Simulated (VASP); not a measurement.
**LiTaO3 (space group R3c): computed properties**

All values below come from r2SCAN meta-GGA, VASP's PBE PAW potentials (set 64) (plane waves; VASP).

| Item | Result |
|---|---|
| space group | R3c (161) |
| cell | a = b = 5.138 Å, c = 13.813 Å, α = β = 90.00°, γ = 120.00° |
| volume per atom | 10.53 Å^3/atom |
| band gap (over mesh and band path) | 4.29 eV |
| smallest direct gap (over mesh and band path) | 4.31 eV |
| density | 7.44 g/cm³ |
| mean ε∞ (independent particles) | 4.78 |

Space group R3c, hexagonal axes (No. 161); a = 5.1379 Å, b = 5.1379 Å, c = 13.8129 Å, α = 90.00°, β = 90.00°, γ = 120.00°

```tsv
atom	site	symmetry	x	y	z
Li	6a	3.	0.0000	0.0000	0.2832
Ta	6a	3.	0.0000	0.0000	0.4993
O	18b	1	0.0462	0.3439	0.0686
```
(The calculation used a cell of 10 atoms; values per cell refer to that cell.)

Unless said otherwise, spin-orbit coupling is left out, though it shifts the bands of the heavy elements here.

The structure comes from a computed database's LiTaO3 entry (R3c); how it stands against other phases isn't given here. It was relaxed first. Symmetry was kept, so distortions that lower it aren't found.
